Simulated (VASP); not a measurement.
Crystal: Cd2CuO3.

```
Cd Cu O
1.0
     2.45494    1.41736    3.85577
    -2.45494    1.41736    3.85577
     0.00000   -2.83473    3.85577
Cd Cu O
2 1 3
Direct
  0.37533 0.37533 0.37533
  0.62467 0.62467 0.62467
  0.00000 0.00000 0.00000
  0.50000 0.00000 0.00000
  0.00000 0.50000 0.00000
  0.00000 0.00000 0.50000
```

The cell was built by a generator and needn't be a form met in nature.

```yaml
Program: VASP 6.6.1
Task: relaxation of cell and atoms
Functional: PBE
Potentials_or_basis: VASP PAW PBE potentials, release 64 (Cd, Cu, O)
Cutoff: 520 eV
k_mesh: 4 × 4 × 4
Occupations: gaussian, width 0.15 eV
Spin: no spin polarisation
```

At the start: pressure -9.2 GPa; volume 13.42 Å³/atom.

How do energy, volume and symmetry change on relaxing?

Over 16 steps the energy falls by 640.9 meV/atom and the volume is 12.87 Å³/atom (-4.1 %); space group R-3m (No. 166, to 0.05 Å).

The path:
| step | energy change (eV) | largest force (eV/Å) | pressure (GPa) | volume (Å³) |
| --- | --- | --- | --- | --- |
| 1 | 0.0000 | 0.0022 | -9.24 | 80.50 |
| 2 | -1.1820 | 1.3394 | 2.19 | 71.55 |
| 3 | -1.4846 | 2.9128 | 15.15 | 66.41 |
| 4 | -1.9844 | 3.3635 | 17.60 | 65.66 |
| 5 | -1.8858 | 4.6717 | 41.95 | 62.39 |
| 6 | -2.3107 | 4.3761 | 27.49 | 64.14 |
| 7 | -3.1023 | 2.1591 | 19.51 | 67.02 |
| 8 | -3.6623 | 0.0951 | 11.42 | 71.61 |
| 9 | -3.7051 | 0.6492 | 9.18 | 73.24 |
| 10 | -3.7056 | 0.7620 | 8.48 | 73.59 |
| 11 | -3.8078 | 0.2137 | 4.23 | 75.29 |
| 12 | -3.8371 | 0.1129 | 1.27 | 76.48 |
| 13 | -3.8401 | 0.2437 | 0.29 | 76.96 |
| 14 | -3.8402 | 0.2662 | 0.00 | 77.02 |
| 15 | -3.8433 | 0.1435 | 0.15 | 77.10 |
| 16 | -3.8454 | 0.0235 | 0.03 | 77.21 |

Final structure:
```cif
data_structure
_symmetry_space_group_name_H-M 'P 1'
_symmetry_Int_Tables_number 1
_cell_length_a 4.3049
_cell_length_b 4.3049
_cell_length_c 4.3049
_cell_angle_alpha 81.174
_cell_angle_beta 81.174
_cell_angle_gamma 81.174
_cell_volume 77.21
loop_
_atom_site_label
_atom_site_type_symbol
_atom_site_fract_x
_atom_site_fract_y
_atom_site_fract_z
_atom_site_occupancy
Cd1 Cd 0.34475 0.34475 0.34475 1
Cd2 Cd 0.65525 0.65525 0.65525 1
Cu1 Cu 0.00000 0.00000 0.00000 1
O1 O 0.50000 0.00000 0.00000 1
O2 O 0.00000 0.50000 0.00000 1
O3 O 0.00000 0.00000 0.50000 1
```

Caveat: the k mesh is coarse (spacing up to 0.39 Å⁻¹), so the values aren't converged; an odd number of electrons without spin polarisation forces a metal; a magnetic or distorted state may lie lower; the run has no spin polarisation; the relaxation stopped at a loose force limit of 0.08 eV/Å, so its end isn't a converged minimum.

Run time: the PBE cell relaxation behind this (6 atoms in its input) took 6.2 min on one MPI rank of AMD EPYC 7R43 (Zen 3). Launch command: `mpirun -np 1 vasp_std > vasp.out`. The host was shared, so the time is rough.
